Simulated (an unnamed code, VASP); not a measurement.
# AlSi3 in two plane-wave programs

Aim: how closely do two programs agree when they are given the same cell, functional and k mesh? The cell is generated by rule, not measured, and may not be a known phase. The cell is taken from a series of runs on this material, whose earlier steps may have relaxed, scaled, displaced or heated it; both programs get it as it stands.

Program: the unnamed code. Level of theory: plane waves, with VASP 6.6.1 beside it; PBEsol. Results are calculated unless marked as measured.

The structure was built from a prototype and need not be the compound's stable phase.

**1. The structure**

Symmetry: Fm-3m, No. 225, cubic system. The conventional cell has a = 6.181 Å, b = 6.181 Å, c = 6.181 Å, α = 90.00°, β = 90.00°, γ = 90.00°. Nearest to Al lie 8 Si at 2.68 Å. Si has 8 Si at 2.68 Å nearest. Si has 4 Si at 2.68 Å and 4 Al at 2.68 Å nearest. Farther neighbours are not listed.

Structure file:

```xyz
4
Lattice="-3.0906 0.0000 3.0906 0.0000 3.0906 3.0906 -3.0906 3.0906 0.0000" Properties=species:S:1:pos:R:3 pbc="T T T"
Al    0.0000    0.0000    0.0000
Si   -3.0906    3.0906    3.0906
Si   -4.6359    4.6359    4.6359
Si   -1.5453    1.5453    1.5453
```

**2. VASP: relaxation of cell and atoms, PBEsol**

The relaxed volume is the usual yardstick between codes: in a stiff, nearly cubic crystal its relative difference is about their pressure difference at one cell divided by the bulk modulus.

Lines of VASP's logs that name or quote its potential files are left out.

File INCAR:

```
SYSTEM = AlSi3
PREC = Accurate
ENCUT = 500
EDIFF = 1E-07
NELM = 120
ISMEAR = 0
SIGMA = 0.1
LREAL = .FALSE.
ALGO = Normal
GGA = PS
NBANDS = 13
LORBIT = 11
LWAVE = .FALSE.
LCHARG = .FALSE.
ISIF = 3
IBRION = 2
NSW = 80
EDIFFG = -0.005
LASPH = .TRUE.
GGA_COMPAT = .FALSE.
NELMIN = 4
```

File POSCAR:

```
AlSi3
1.0
   -3.0905710000      0.0000000000      3.0905710000
    0.0000000000      3.0905710000      3.0905710000
   -3.0905710000      3.0905710000      0.0000000000
Al Si
1 3
Direct
    0.0000000000      0.0000000000      0.0000000000
    0.5000000000      0.5000000000      0.5000000000
    0.7500000000      0.7500000000      0.7500000000
    0.2500000000      0.2500000000      0.2500000000
```

File KPOINTS:

```
Automatic mesh
0
Gamma
8 8 8
0 0 0
```

PAW data sets: Al and Si (PBE family, release 64).

Started as:

```bash
$ mpirun -np 1 vasp_std
```

Numbers of over 12 decimals in the logs are rounded to 6 here.

The log of the run:

```text
[banner, memory and clock lines left out]
running    1 mpi-ranks, on    1 nodes
 distrk:  each k-point on    1 cores,    1 groups
 distr:  one band on    1 cores,    1 groups

 POSCAR found type information on POSCAR AlSi
 POSCAR found :  2 types and       4 ions
|                                                                             |
|               ----> ADVICE to this user running VASP <----                  |
|                                                                             |
|     You enforced a specific xc type in the INCAR file but a different       |
|     [... a line on the potential file left out ...]
|     I HOPE YOU KNOW WHAT YOU ARE DOING!                                     |
|                                                                             |

 LDA part: xc-table for (Slater+PW92), standard interpolation
 POSCAR, INCAR and KPOINTS ok, starting setup
 FFT: planning ... GRIDC
 FFT: planning ... GRID_SOFT
 FFT: planning ... GRID
 WAVECAR not read
 entering main loop
       N       E                     dE             d eps       ncg     rms          rms(c)
DAV:   1     0.165870531092E+02    0.16587E+02   -0.53156E+03   754   0.873E+02
DAV:   2    -0.187504375708E+02   -0.35337E+02   -0.32148E+02   932   0.125E+02
DAV:   3    -0.201700291127E+02   -0.14196E+01   -0.13720E+01   980   0.217E+01
DAV:   4    -0.201829884718E+02   -0.12959E-01   -0.12951E-01   895   0.244E+00
DAV:   5    -0.201830968567E+02   -0.10838E-03   -0.10837E-03   996   0.208E-01    0.489E+00
DAV:   6    -0.201177880610E+02    0.65309E-01   -0.21206E-02   894   0.768E-01    0.270E+00
DAV:   7    -0.200821097970E+02    0.35678E-01   -0.32417E-02   874   0.959E-01    0.217E-01
DAV:   8    -0.200816780035E+02    0.43179E-03   -0.79258E-04   943   0.186E-01    0.104E-01
DAV:   9    -0.200816422910E+02    0.35713E-04   -0.58512E-05   944   0.486E-02    0.131E-02
DAV:  10    -0.200816403753E+02    0.19157E-05   -0.64286E-06   937   0.130E-02    0.870E-03
DAV:  11    -0.200816403733E+02    0.20256E-08   -0.37005E-07   919   0.374E-03
   1 F= -.20081640E+02 E0= -.20079431E+02  d E =-.200816E+02
 curvature:   0.00 expect dE= 0.000E+00 dE for cont linesearch  0.000E+00
 trial: gam= 0.00000 g(F)=  0.421E-49 g(S)=  0.369E-02 ort = 0.000E+00 (trialstep = 0.100E+01)
 search vector abs. value=  0.369E-02
 bond charge predicted
       N       E                     dE             d eps       ncg     rms          rms(c)
DAV:   1    -0.200839824096E+02   -0.23420E-02   -0.41026E-02   834   0.110E+00    0.201E-01
DAV:   2    -0.200833084641E+02    0.67395E-03   -0.85344E-04   849   0.181E-01    0.115E-01
DAV:   3    -0.200829948475E+02    0.31362E-03   -0.41418E-04   849   0.105E-01    0.210E-02
DAV:   4    -0.200829834272E+02    0.11420E-04   -0.15637E-05   914   0.244E-02    0.194E-02
DAV:   5    -0.200829808431E+02    0.25840E-05   -0.14826E-06   889   0.692E-03    0.991E-03
DAV:   6    -0.200829803000E+02    0.54317E-06   -0.90096E-08   492   0.194E-03    0.750E-04
DAV:   7    -0.200829802462E+02    0.53827E-07   -0.15403E-08   432   0.905E-04
   2 F= -.20082980E+02 E0= -.20080706E+02  d E =-.133987E-02
 trial-energy change:   -0.001340  1 .order   -0.001367   -0.003692    0.000958
 step:   0.7881(harm=  0.7940)  dis= 0.00000  next Energy=   -20.083082 (dE=-0.144E-02)
 bond charge predicted
       N       E                     dE             d eps       ncg     rms          rms(c)
DAV:   1    -0.200831245376E+02   -0.14424E-03   -0.18515E-03   824   0.234E-01    0.426E-02
DAV:   2    -0.200830949222E+02    0.29615E-04   -0.38752E-05   854   0.387E-02    0.244E-02
DAV:   3    -0.200830820450E+02    0.12877E-04   -0.18526E-05   839   0.222E-02    0.454E-03
DAV:   4    -0.200830819666E+02    0.78358E-07   -0.68624E-07   909   0.512E-03
   3 F= -.20083082E+02 E0= -.20080824E+02  d E =-.144159E-02
 curvature:  -0.40 expect dE=-0.125E-09 dE for cont linesearch -0.125E-09
 trial: gam= 0.00000 g(F)=  0.340E-49 g(S)=  0.315E-09 ort =-0.108E-05 (trialstep = 0.958E+00)
 search vector abs. value=  0.415E-09
 reached required accuracy - stopping structural energy minimisation
```

From OUTCAR (step 2):

```text
ion  position               nearest neighbor table
   1  0.000  0.000  0.000-   3 2.68   3 2.68   3 2.68   4 2.68   4 2.68   4 2.68   4 2.68   3 2.68
                             2 3.09   2 3.09   2 3.09   2 3.09   2 3.09   2 3.09
   2  0.500  0.500  0.500-   4 2.68   4 2.68   4 2.68   3 2.68   3 2.68   3 2.68   4 2.68   3 2.68
                             1 3.09   1 3.09   1 3.09   1 3.09   1 3.09   1 3.09
   3  0.750  0.750  0.750-   2 2.68   2 2.68   2 2.68   1 2.68   1 2.68   1 2.68   2 2.68   1 2.68
                             4 3.09   4 3.09   4 3.09   4 3.09   4 3.09   4 3.09
   4  0.250  0.250  0.250-   1 2.68   1 2.68   1 2.68   2 2.68   2 2.68   2 2.68   2 2.68   1 2.68
                             3 3.09   3 3.09   3 3.09   3 3.09   3 3.09   3 3.09

  LATTYP: Found a face centered cubic cell.
 ALAT       =     6.1811420000

 Subroutine GETGRP returns: Found 48 space group operations
 (whereof 48 operations were pure point group operations)

The static configuration has the point symmetry O_h .

 Found     29 irreducible k-points:

   k-points           NKPTS =     29   k-points in BZ     NKDIM =     29   number of bands    NBANDS=     13

   dimension x,y,z NGX =    32 NGY =   32 NGZ =   32
   dimension x,y,z NGXF=    64 NGYF=   64 NGZF=   64

   ENCUT  =  500.0 eV  36.75 Ry    6.06 a.u.   7.97  7.97  7.97*2*pi/ulx,y,z

   NELECT =      15.0000    total number of electrons

 k-points in reciprocal lattice and weights: Automatic mesh
   0.00000000  0.00000000  0.00000000       0.002
   0.12500000  0.00000000  0.00000000       0.016
   0.25000000  0.00000000  0.00000000       0.016
   0.37500000  0.00000000  0.00000000       0.016
   0.50000000  0.00000000  0.00000000       0.008
   0.12500000  0.12500000  0.00000000       0.012
   0.25000000  0.12500000  0.00000000       0.047
   0.37500000  0.12500000  0.00000000       0.047
   0.50000000  0.12500000  0.00000000       0.047
[...]
-0.37500000  0.50000000  0.12500000       0.023
  -0.25000000  0.50000000  0.25000000       0.012

 average (electrostatic) potential at core
       1 -70.7260       2 -80.2316       3 -80.0307       4 -80.0307

 E-fermi :   9.5011

 k-point     1 :       0.0000    0.0000    0.0000
  band No.  band energies     occupation
    ...
      5       6.7064      2.00000
      6       7.2071      2.00000
      7       7.2071      2.00000
      8       7.2071      2.00000
      9       7.4609      2.00000
     10       9.7657      0.00018
     11       9.7657      0.00018
     12       9.7657      0.00018
     13      11.9712      0.00000

 k-point     2 :       0.1250    0.0000    0.0000
  band No.  band energies     occupation
    ...
      7       7.8956      2.00000
      8       7.8956      2.00000
      9       9.0909      2.00000
     10       9.0909      2.00000
     11       9.2294      1.99988
     12       9.7836      0.00006
     13      13.1192      0.00000

 k-point     3 :       0.2500    0.0000    0.0000
  band No.  band energies     occupation
    ...
      5       5.8162      2.00000
      6       7.6060      2.00000
      7       7.6060      2.00000
      8       7.8028      2.00000
      9       9.5442      0.54221
     10       9.6288      0.07075
     11       9.6288      0.07075
     12      12.7273      0.00000
     13      15.2422      0.00000

  Total       -0.0000933     -0.0000933     -0.0000933     -0.0000000      0.0000000      0.0000000
  in kB       -0.0025078     -0.0025078     -0.0025078     -0.0000000      0.0000000      0.0000000
  external PRESSURE =      -0.0025078 kB  Pullay stress =       0.0000000 kB

  energy-cutoff  :      500.00
  volume of cell :       59.58
      direct lattice vectors                 reciprocal lattice vectors
    -3.099955208  0.000000000  3.099955208    -0.161292653 -0.161292653  0.161292653
    -0.000000000  3.099955208  3.099955208     0.161292653  0.161292653  0.161292653
    -3.099955208  3.099955208  0.000000000    -0.161292653  0.161292653 -0.161292653

 POSITION                                       TOTAL-FORCE (eV/Angst)
 -----------------------------------------------------------------------------------
     -0.00000      0.00000      0.00000        -0.000000     -0.000000      0.000000
     -3.09996      3.09996      3.09996        -0.000000     -0.000000      0.000000
     -4.64993      4.64993      4.64993         0.000000     -0.000000     -0.000000
     -1.54998      1.54998      1.54998        -0.000000      0.000000      0.000000
 -----------------------------------------------------------------------------------
    total drift:                               -0.000000     -0.000000      0.000000

  FREE ENERGIE OF THE ION-ELECTRON SYSTEM (eV)
  ---------------------------------------------------
  free  energy   TOTEN  =       -20.0830819666 eV

  energy  without entropy=      -20.0785664692  energy(sigma->0) =      -20.08082422

 reached required accuracy - stopping structural energy minimisation

 total charge
# of ion       s       p       d       tot
------------------------------------------
    1        0.446   0.331   0.000   0.776
    2        0.838   0.696   0.000   1.534
    3        0.845   0.729   0.000   1.573
    4        0.845   0.729   0.000   1.573
--------------------------------------------------
tot          2.972   2.485   0.000   5.457

[... 3 further parts left out ...]
```

CONTCAR:

```
AlSi3
   1.00000000000000
    -3.0999552082659187    0.0000000000000000    3.0999552082659187
    -0.0000000000000000    3.0999552082659187    3.0999552082659187
    -3.0999552082659187    3.0999552082659187    0.0000000000000000
  Al              Si
     1     3
Direct
     0.0000000000000000    0.0000000000000000    0.0000000000000000
     0.5000000000000000    0.5000000000000000    0.5000000000000000
     0.7500000000000000    0.7500000000000000    0.7500000000000000
     0.2500000000000000    0.2500000000000000    0.2500000000000000
```

The run keeps the 48 symmetry operations of its start, so it cannot find a distortion of lower symmetry.

**3. The unnamed code: relaxation of cell and atoms, PBEsol**

Unnamed-code runs on norm-conserving files, of PseudoDojo where its log says so.

The same cell, functional, mesh and smearing now go to the unnamed code, which takes its cutoff from its data sets.

File input.yaml:

```yaml
crystal:
  lattice:
    - [-3.09057142, 0.0, 3.09057142]
    - [0.0, 3.09057142, 3.09057142]
    - [-3.09057142, 3.09057142, 0.0]
  atoms:
    - { symbol: Al, position: [0.0, 0.0, 0.0] }
    - { symbol: Si, position: [0.5, 0.5, 0.5] }
    - { symbol: Si, position: [0.75, 0.75, 0.75] }
    - { symbol: Si, position: [0.25, 0.25, 0.25] }
kpoints:
  mp_grid: { grid: [8, 8, 8] }
hamiltonian:
  xc: pbesol
  pseudopotentials: { kind: nc, accuracy: standard }
scf:
  occupations: { method: gaussian, width: 0.1 }
output:
  forces: true
  stress: true
  eigenvalues: true
  write_density: true
  write_potential: true
  elf: true
  volumetric_format: npy
relax:
  adjacent_minimum: "off"
  f_tol: 0.003
  max_steps: 80
  cell: { stress_tol: 0.03 }
```

Started as:

```bash
$ dft run input.yaml --threads 4 --pin off --max-ram 8192MiB --backend cpu --events-out ev --progress --plain --runs-dir out
```

The log of the run:

```text
Engine: dft, x86_64-unknown-linux-gnu
Pseudopotentials: kind: nc
Pseudopotential: Al, nc, valence charge 3, recommended cutoff 544.227725 eV (normal), Al.nc.paw (PseudoDojo's, or run here from an input of PseudoDojo's; its table is named by hamiltonian.pseudopotentials.accuracy)
Pseudopotential: Si, nc, valence charge 4, recommended cutoff 489.804952 eV (normal), Si.nc.paw (PseudoDojo's, or run here from an input of PseudoDojo's; its table is named by hamiltonian.pseudopotentials.accuracy)
Functional definition: PBEsol
  exchange = pbesol_x
  correlation = pbesol_c
Crystal: 4 atoms, lattice volume = 59.040 Å³
Basis set: ecut = 544.227725 eV, 1687 PW (Γ), exchange–correlation on 72×72×72 points (8 copies of the dense FFT grid, shifted against one another)
Bands: 12, of which v1, the nominal top of the filled ones, is band 8 counted from 1 (7 counted from 0)
Symmetry: 48 space group operations
Space group: Fm-3m (ITA 225), of the structure as read, at distance tolerance 3.9e-5 Å
k-points: 29 of 512
Non-local potential: Al, projectors of the file, l = 0: 2, l = 1: 2, l = 2: 2
Non-local potential: Si, projectors of the file, l = 0: 2, l = 1: 2, l = 2: 2
Initial density: superposition of atomic densities (chi_scale 0.1, normalization cell, long waves kept (reshape's long-wave potential 0.00 eV rms))
Initial wavefunctions: pseudopotential atomic-orbital guess
Functional: x = pbesol(κ = 0.804, μ = 0.123457), c = pbesol(β = 0.046)
SCF iter   1: F=—  HF=-407.412198 eV  |F-HF|=—  |Δ(HF+E_count)|=         —  Δρ=1.98e-2  dr2=2.22e-1  ethr=3.10e-3  ⟨swp⟩=6.0  Hψ=2377  notcnv=0
preconditioner: auto → none  [insulator: Δε(μ)=0.181 eV  Ē_g=8.001 eV  σ=0.100 eV  W_gap=0.80  n_scr=14 (ndim 8)  ℏωp=18.7 eV  f_vac=0.000  D(μ)=0.79/eV (n_scr^D=0)  ε∞_Penn≈6.5]
SCF iter   2: F=—  HF=-407.337368 eV  |F-HF|=—  |Δ(HF+E_count)|=   7.48e-2  Δρ=8.64e-3  dr2=3.95e-2  ethr=1.48e-3  ⟨swp⟩=1.6  Hψ=606  notcnv=0  defer=4
SCF iter   3: F=—  HF=-407.322269 eV  |F-HF|=—  |Δ(HF+E_count)|=   1.51e-2  Δρ=1.52e-3  dr2=2.81e-3  ethr=2.64e-4  ⟨swp⟩=2.1  Hψ=556  notcnv=0  defer=8
SCF iter   4: F=—  HF=-407.321342 eV  |F-HF|=—  |Δ(HF+E_count)|=   9.28e-4  Δρ=2.87e-4  dr2=2.81e-5  ethr=1.87e-5  ⟨swp⟩=2.4  Hψ=517  notcnv=0  defer=8
SCF iter   5: F=—  HF=-407.321343 eV  |F-HF|=—  |Δ(HF+E_count)|=   1.80e-6  Δρ=5.58e-5  dr2=1.47e-6  ethr=1.87e-7  ⟨swp⟩=1.7  Hψ=443  notcnv=0  defer=10
SCF iter   6: F=-407.321343 eV  HF=-407.321343 eV  |F-HF|=3.13e-9  |Δ(HF+E_count)|=   1.99e-7  Δρ=3.66e-6  dr2=7.41e-9  ethr=6.67e-10  ⟨swp⟩=10.7  Hψ=3072  notcnv=0
SCF 1 converged in 6 iterations: F = -407.321343 eV  dr2 = 7.41e-9
relax step   1: F+E_penalty+E_count = -407.32134320 eV  Δ(F+E_penalty+E_count) = +0.000e0 eV  max|allowed force component| = 1.272e-17 eV/Å  Δτ_max = 0.0000 Å  P = +0.707 GPa  Ω = 59.040 Å³  (6 SCF iters, dr2 threshold 1.00e-7 eV, accepted)
[...]
relax step   2: F+E_penalty+E_count = -407.32226359 eV  Δ(F+E_penalty+E_count) = -9.204e-4 eV  max|allowed force component| = 1.064e-16 eV/Å  Δτ_max = 0.0000 Å  P = +0.078 GPa  Ω = 59.433 Å³  energy of the carried Pulay correction = -3.666e-5 eV  (3 SCF iters, dr2 threshold 4.00e-7 eV, accepted)
[...]
relax step   3: F+E_penalty+E_count = -407.32227114 eV  Δ(F+E_penalty+E_count) = -7.553e-6 eV  max|allowed force component| = 1.804e-16 eV/Å  Δτ_max = 0.0000 Å  P = +0.001 GPa  Ω = 59.482 Å³  energy of the carried Pulay correction = -4.121e-5 eV  (3 SCF iters, dr2 threshold 1.51e-8 eV, accepted)
[...]
relax step   4: F+E_penalty+E_count = -407.32232018 eV  Δ(F+E_penalty+E_count) = -4.903e-5 eV  max|allowed force component| = 1.804e-16 eV/Å  Δτ_max = 0.0000 Å  P = +0.002 GPa  Ω = 59.482 Å³  stress off target by 2.27e-3 GPa  SCF on the basis re-selected at this cell (its energy is not comparable with the rows above)  (4 SCF iters)
basis re-selected at this cell: Δ(F+E_penalty+E_count) = -4.903e-5 eV, ΔP = +0.001 GPa vs the last step (what re-selecting the basis moved, of the pressure what is left beyond the Pulay correction that the steps carried, after the strain that the cell walked since its last selection, with what the two solves' SCF thresholds leave and, on support functions, any second-order correction that the steps lacked; it is no m [...]
SCF converged after 4 iterations
Free energy (F): -407.322320 eV
Harris-Foulkes:  -407.322320 eV  (|F-HF|=2.27e-13)
Internal energy: -407.317823 eV  (E = F + TS)
E sigma→0 (E₀):  -407.320072 eV
Entropy (-TS):   -0.004497 eV (-1.124 meV/atom)
Fermi energy:    9.907514 eV
--- Per-component energies (eV) ---
  E_band       = 68.127110
  E_kinetic    = 150.616604
  E_local      = 13.257013  (includes V_loc(G=0)·N_el)
  E_nonlocal   = 61.111812
  E_hartree    = 3.603728
  E_xc         = -156.989898
  E_vxc        = -164.065777  (∫ρ·V_xc dr)
  E_ewald      = -478.917082
  E_smearing   = -0.004497  (= −TS)
  E_closure    = 0.000000  (closes the sum)
  Σ components = -407.322320   (vs F -407.322320, Δ=0.00e0)
--- Forces (eV/Å), atoms counted from 1 ---
  atom   1  Al     0.00000000     0.00000000    -0.00000000
  atom   2  Si    -0.00000000    -0.00000000    -0.00000000
  atom   3  Si    -0.00000000    -0.00000000    -0.00000000
  atom   4  Si    -0.00000000     0.00000000     0.00000000
  max |Σ_I F_I| component: 1.85e-17 eV/Å
--- Stress (GPa, compression-positive) ---
        0.002274       0.000000      -0.000000
        0.000000       0.002274      -0.000000
       -0.000000      -0.000000       0.002274
  P = ⅓ Tr σ = 0.0023 GPa (0.023 kbar)
--- Band table (eV; the first three rows and the last of 29) ---
  k-point 0: bands = [... 4 lower, 7.1095, 7.6103, 7.6103, 7.6103, 7.8689, 10.1714, 10.1714, 10.1714]
  k-point 1: bands = [... 4 lower, 6.6105, 8.1507, 8.3004, 8.3004, 9.4954, 9.4954, 9.6362, 10.1905]
  k-point 2: bands = [... 4 lower, 6.2177, 8.0094, 8.0094, 8.2077, 9.9520, 10.0349, 10.0349, 13.1367]
  k-point 28: bands = [... 4 lower, 7.9244, 7.9244, 8.5939, 8.8498, 13.5620, 13.7337, 14.5017, 14.5017]
--- Relaxed structure (3 steps of the walk, 3 accepted, 1 SCFs on fresh bases) ---
  F+E_penalty+E_count = -407.32232018 eV   max|allowed force component| = 1.804e-16 eV/Å   (the final SCF, on the basis selected at the relaxed cell)
  cell:  # Å, volume = 59.4815 Å³
    - [-3.098256, 0, 3.098256]
    - [0, 3.098256, 3.098256]
    - [-3.098256, 3.098256, 0]
  atoms:
    - { symbol: Al, position: [0, 0, 0] }
    - { symbol: Si, position: [0.5, 0.5, 0.5] }
    - { symbol: Si, position: [0.75, 0.75, 0.75] }
    - { symbol: Si, position: [0.25, 0.25, 0.25] }
```

Wall time 2.2 s (4 threads of Intel Xeon Platinum 8259CL at 2.50GHz (Skylake/Cascade Lake), shared host); peak memory 0.5 GiB.

In the SCF lines HF is the Harris–Foulkes energy and dr2 the Hartree energy of the density residual, in eV; the loop may stop once dr2 is under the threshold and the program's other checks hold. Hψ counts applications of the Hamiltonian.

**4. Side by side**

Known differences besides the potentials themselves: the cutoff is 544.228 eV in the unnamed code and 500 eV in VASP; the unnamed code adds a Pulay correction to the stress that steers its cell, VASP none. Total energies have different zeros and are not compared.

Compared:

```
                                         quantity  unnamed  VASP  difference
                                      volume (Å³)   59.48  59.58     -0.16 %
edge a after relaxation, in the typed setting (Å)   4.382  4.384     -0.05 %
```

**5. Summary of results**

- difference in volume (relaxation of cell and atoms, PBEsol): -0.16 %

What this shows: The difference in volume is -0.16 % (relaxation of cell and atoms, PBEsol), within the 1.2 % picked in this series as the mark of a large difference, as far as the stopping tolerances let one tell. How closely two codes agree says nothing of how well the functional describes the real material.

[Lines on the potential files, build, host, timing and source positions are cut from VASP's logs without a mark.]

[Logs are printed without paths, hosts, clocks, repeated set-up lines and the standing remarks that a program may print on its own settings, such as how far it seeks lower states.]

[Hosts, paths, dates, database ids (printed as entryN), source tags and the programs' standing remarks are cut or masked in the printed files.]

[VASP runs that did not converge can be left out without a line of their own.]
